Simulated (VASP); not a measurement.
# Li3TeI (Pm-3m) in VASP: a series of runs

Runs on Li3TeI. Level: PBE. Tasks: single point.

All numbers are computed with VASP 6.6.1; they aren't measurements. Logs are shortened: lines on timing, memory, paths and dates and some standing lists are left out, and cuts for length are marked.

### Step 1. The cell of the first run

Symmetry: Pm-3m, No. 221, cubic system. The conventional cell has a = 5.250 Å, b = 5.250 Å, c = 5.250 Å, α = 90.00°, β = 90.00°, γ = 90.00°. Around I (site symmetry m-3m) lie 12 Li at 3.71 Å. Te (site symmetry m-3m) has 6 Li at 2.63 Å as nearest neighbours. Li (site symmetry 4/mmm) is surrounded by 2 Te at 2.63 Å.

The cell was built by a generator and needn't be a form met in nature.

### Step 2. Single point, PBE (strain hydro of -0.005)

INCAR

```
  ALGO = Normal
  EDIFF = 1E-6
  ENCUT = 520
  GGA = PE
  ISIF = 2
  ISMEAR = 0
  LASPH = T
  LCHARG = F
  LREAL = F
  LWAVE = F
  NBANDS = 19
  NELM = 100
  PREC = Accurate
  SIGMA = 0.01
```

KPOINTS

```
k-points
0
Gamma
  4 4 4
```

POSCAR

```
Li3TeI
1.0
    5.2501245406      0.0000000000      0.0000000000
    0.0000000000      5.2501245406      0.0000000000
    0.0000000000      0.0000000000      5.2501245406
I Te Li
1 1 3
Direct
    0.0000000000      0.0000000000      0.0000000000
    0.5000000000      0.5000000000      0.5000000000
    0.5000000000      0.5000000000      0.0000000000
    0.5000000000      0.0000000000      0.5000000000
    0.0000000000      0.5000000000      0.5000000000
```

Potentials or basis: VASP PAW PBE potentials, release 64 (I, Te, Li_sv).

Run with:

```
> cat potpaw_PBE.64/I/POTCAR potpaw_PBE.64/Te/POTCAR potpaw_PBE.64/Li_sv/POTCAR > POTCAR
> mpirun -np 1 vasp_std > vasp.out
```

OUTCAR:

```text
EDIFF = 1E-6
   ENCUT = 520
   GGA = PE
   ISIF = 2
   ISMEAR = 0
   LASPH = T
   LREAL = F
   NELM = 100
   PREC = Accurate

 ion  position               nearest neighbor table
   1  0.000  0.000  0.000-
   2  0.500  0.500  0.500-   3 2.63   4 2.63   5 2.63   3 2.63   4 2.63   5 2.63
   3  0.500  0.500  0.000-   2 2.63   2 2.63
   4  0.500  0.000  0.500-   2 2.63   2 2.63
   5  0.000  0.500  0.500-   2 2.63   2 2.63

  LATTYP: Found a simple cubic cell.
 ALAT       =     5.2501245406

  Lattice vectors:

 A1 = (   5.2501245406,   0.0000000000,   0.0000000000)
 A2 = (   0.0000000000,   5.2501245406,   0.0000000000)
 A3 = (   0.0000000000,   0.0000000000,   5.2501245406)

Analysis of symmetry for initial positions (statically):
=====================================================================
 Subroutine PRICEL returns:
 Original cell was already a primitive cell.

 Routine SETGRP: Setting up the symmetry group for a
 simple cubic supercell.

 Subroutine GETGRP returns: Found 48 space group operations
 (whereof 48 operations were pure point group operations)
 out of a pool of 48 trial point group operations.

The static configuration has the point symmetry O_h .

Analysis of symmetry for dynamics (positions and initial velocities):
=====================================================================
 Subroutine PRICEL returns:
 Original cell was already a primitive cell.

 Routine SETGRP: Setting up the symmetry group for a
 simple cubic supercell.

 Subroutine GETGRP returns: Found 48 space group operations
 (whereof 48 operations were pure point group operations)
 out of a pool of 48 trial point group operations.

The dynamic configuration has the point symmetry O_h .

 Subroutine INISYM returns: Found 48 space group operations
 (whereof 48 operations are pure point group operations),
 and found     1 'primitive' translations

----------------------------------------------------------------------------------------

                                     Primitive cell

  volume of cell :     144.7134

  direct lattice vectors                    reciprocal lattice vectors
     5.250124541  0.000000000  0.000000000     0.190471672  0.000000000  0.000000000
     0.000000000  5.250124541  0.000000000     0.000000000  0.190471672  0.000000000
[... 76 lines left out ...]
   EDIFF  = 0.1E-05   stopping-criterion for ELM
   LREAL  =      F    real-space projection
   EDIFFG = 0.1E-04   stopping-criterion for IOM
   NSW    =      0    number of steps for IOM
   IBRION =     -1    ionic relax: 0-MD 1-quasi-New 2-CG
   NFREE  =      0    steps in history (QN), initial steepest desc. (CG)
   ISIF   =      2    stress and relaxation
   ISYM   =      2    0-nonsym 1-usesym 2-fastsym
   POTIM  = 0.5000    time-step for ionic-motion
   TEBEG  =    0.0;   TEEND  =   0.0 temperature during run
   PSTRESS=    0.0 pullay stress
   NELECT =      22.0000    total number of electrons
   NUPDOWN=      -1.0000    fix difference up-down
   EMIN   =  10.00;   EMAX   =-10.00  energy-range for DOS
   EFERMI =   0.00;   METHOD = LEGACY
   ISMEAR =     0;   SIGMA  =   0.01  broadening in eV -4-tet -1-fermi 0-gaus
   EFERMI_NEDOS =   21; number of points for ismear=-14 and -15
   IALGO  =     38    algorithm
   IMIX   =      4    mixing-type and parameters
     AMIX     =   0.40;   BMIX     =  1.00
     AMIX_MAG =   1.60;   BMIX_MAG =  1.00
  volume/ion in A,a.u.               =      28.94       195.31
  Fermi-wavevector in a.u.,A,eV,Ry     =   0.873734  1.651119 10.386849  0.763412
  Thomas-Fermi vector in A             =   1.993167
   LORBIT       =      0    0 simple, 1 ext, 2 COOP (PROOUT), +10 PAW based schemes
   GGA     = PE    functional components
   LHFCALC =     F    Hartree Fock is set to
   AEXX    =    0.0000 exact exchange contribution
   IVDW    =     0    specifies the selected vdW correction
   LEPSILON=     F    determine dielectric tensor
   LRPA    =     F    only Hartree local field effects (RPA)
 non-spin polarized calculation
 Gauss-broadening in eV      SIGMA  =   0.01
  energy-cutoff  :      520.00
  volume of cell :      144.71
 maximum number of plane-waves:      3948
 NGX is ok and might be reduce to    40
   NGX = 19   NGY = 19   NGZ = 19

 number of electron      21.9999968 magnetization

 Free energy of the ion-electron system (eV)
  ---------------------------------------------------
  ext. energy  EPLUGINS =         0.00000000
  ---------------------------------------------------
  free energy    TOTEN  =       -15.13744268 eV

  energy without entropy =      -15.13744268  energy(sigma->0) =      -15.13744268

 E-fermi :   1.1778     XC(G=0):  -7.3871

 val. band max:        1.0266455468   @ k =   0.5000   0.5000   0.0000
 cond. band min:       4.0817439585   @ k =   0.5000   0.5000   0.0000
 fundamental gap:      3.0550984117
 Fermi energy:         1.1777527647

 k-point     1 :       0.0000    0.0000    0.0000
  band No.  band energies     occupation
      1     -44.5029      2.00000
      2     -44.5010      2.00000
      3     -44.5010      2.00000
      4      -9.9084      2.00000
      5      -8.1804      2.00000
      6      -0.6799      2.00000
[... 197 lines left out ...]
      6      -0.4566      2.00000
[... 11 lines left out ...]
     18       8.3827      0.00000
     19       8.3827      0.00000

------------------------ aborting loop because EDIFF is reached ----------------------------------------

  FORCE on cell =-STRESS in cart. coord.  units (eV):
  Direction    XX          YY          ZZ          XY          YZ          ZX
  --------------------------------------------------------------------------------------
  -------------------------------------------------------------------------------------
  Total        0.2379752      0.2379752      0.2379752      0.0000000      0.0000000      0.0000000
  in kB        2.6347136      2.6347136      2.6347136      0.0000000      0.0000000      0.0000000
  external PRESSURE =       2.6347136 kB  Pullay stress =       0.0000000 kB

 VOLUME and BASIS-vectors are now :
 -----------------------------------------------------------------------------
  energy-cutoff  :      520.00
  volume of cell :      144.71
      direct lattice vectors                 reciprocal lattice vectors
     5.250124541  0.000000000  0.000000000     0.190471672  0.000000000  0.000000000
     0.000000000  5.250124541  0.000000000     0.000000000  0.190471672  0.000000000
     0.000000000  0.000000000  5.250124541     0.000000000  0.000000000  0.190471672

 POSITION                                       TOTAL-FORCE (eV/Angst)
 -----------------------------------------------------------------------------------
      0.00000      0.00000      0.00000         0.000000      0.000000      0.000000
      2.62506      2.62506      2.62506         0.000000      0.000000      0.000000
      2.62506      2.62506      0.00000         0.000000      0.000000      0.000000
      2.62506      0.00000      2.62506         0.000000      0.000000      0.000000
      0.00000      2.62506      2.62506         0.000000      0.000000      0.000000
 -----------------------------------------------------------------------------------
    total drift:                                0.000000      0.000000     -0.000000

  FREE ENERGIE OF THE ION-ELECTRON SYSTEM (eV)
  ---------------------------------------------------
  free  energy   TOTEN  =       -15.1374426751 eV

  energy  without entropy=      -15.1374426751  energy(sigma->0) =      -15.13744268
```

It took 20 s on 1 thread of AMD EPYC 9R45 (Zen 5), shared host; peak memory 0.21 GiB.

Results:

| Property | Result |
| --- | --- |
| Free energy | -15.1374 eV |
| Band gap on the k mesh | 3.06 eV, direct |

Levels at points of the mesh, in eV from the valence-band top:
```
           k point  band 9  band 10  band 11  band 12  band 13  band 14
(0.00, 0.00, 0.00)   -0.21    -0.21    -0.21     3.09     4.24     4.24
(0.50, 0.00, 0.00)   -1.11    -0.86    -0.86     4.77     5.47     5.63
(0.50, 0.50, 0.00)   -0.74     0.00     0.00     3.06     4.47     4.78
(0.50, 0.50, 0.50)   -1.15    -1.15    -1.15     5.16     5.16     5.16
```

Caveat: the cutoff is under 1.25 times the usual one of these potentials, so pressure, stress and relaxed cells hold a basis-set (Pulay) error; spin-orbit coupling is left out, which moves the levels of the heavy elements.

### Step 3. Single point, PBE (strain trig of +0.005)

INCAR

```
PREC     = Accurate       # precision mode
ENCUT    = 520            # plane-wave cutoff, eV
EDIFF    = 1E-6           # SCF threshold, eV
ISMEAR   = 0              # smearing method
SIGMA    = 0.01           # smearing width, eV
LREAL    = F              # projectors in reciprocal space
LASPH    = T              # aspherical terms in the spheres
NELM     = 80             # most SCF steps
ALGO     = Normal         # electronic algorithm
ISIF     = 2              # what is computed and relaxed
LWAVE    = F              # write WAVECAR
LCHARG   = T              # write CHGCAR
GGA      = PE             # functional
LELF     = T              # ELF
LVHAR    = T            
NBANDS   = 19             # bands
```

KPOINTS

```
regular mesh
0
Gamma
  4 4 4
```

Edit POSCAR of step 2 so:

```diff
@@ -2,5 +2,5 @@
 1.0
-    5.2501245406      0.0000000000      0.0000000000
-    0.0000000000      5.2501245406      0.0000000000
-    0.0000000000      0.0000000000      5.2501245406
+    5.2765070760      0.0263825354      0.0263825354
+    0.0263825354      5.2765070760      0.0263825354
+    0.0263825354      0.0263825354      5.2765070760
 I Te Li
```

Potentials or basis: VASP PAW PBE potentials, release 64 (I, Te, Li_sv).

Run with:

```
> cat potpaw_PBE.64/I/POTCAR potpaw_PBE.64/Te/POTCAR potpaw_PBE.64/Li_sv/POTCAR > POTCAR
> mpirun -np 1 vasp_std > vasp.out
```

It took 25 s on 1 thread of AMD EPYC 9R45 (Zen 5), shared host; peak memory 0.22 GiB.

Results (log left out):

```yaml
Free_energy: -15.1389 eV
Band_gap_on_the_k_mesh: 3.04 eV, indirect (least direct gap 3.06 eV)
```

Levels at points of the mesh, in eV from the valence-band top:
```tsv
k point	band 7	band 8	band 9	band 10	band 11	band 12	band 13	band 14	band 15	band 16
(0.00, 0.00, 0.00)	-1.69	-1.66	-0.26	-0.20	-0.20	3.04	4.23	4.23	7.29	7.29
(0.50, 0.00, 0.00)	-1.39	-1.10	-1.09	-0.86	-0.84	4.78	5.41	5.55	5.66	5.93
(0.50, 0.50, 0.00)	-2.20	-0.96	-0.73	-0.03	0.00	3.06	4.42	4.77	4.80	7.17
(0.50, 0.50, 0.50)	-1.45	-1.45	-1.17	-1.13	-1.13	5.04	5.15	5.15	6.94	7.08
```

Caveat: the cutoff is under 1.25 times the usual one of these potentials, so pressure, stress and relaxed cells hold a basis-set (Pulay) error; spin-orbit coupling is left out, which moves the levels of the heavy elements. A k mesh can miss the band edges.
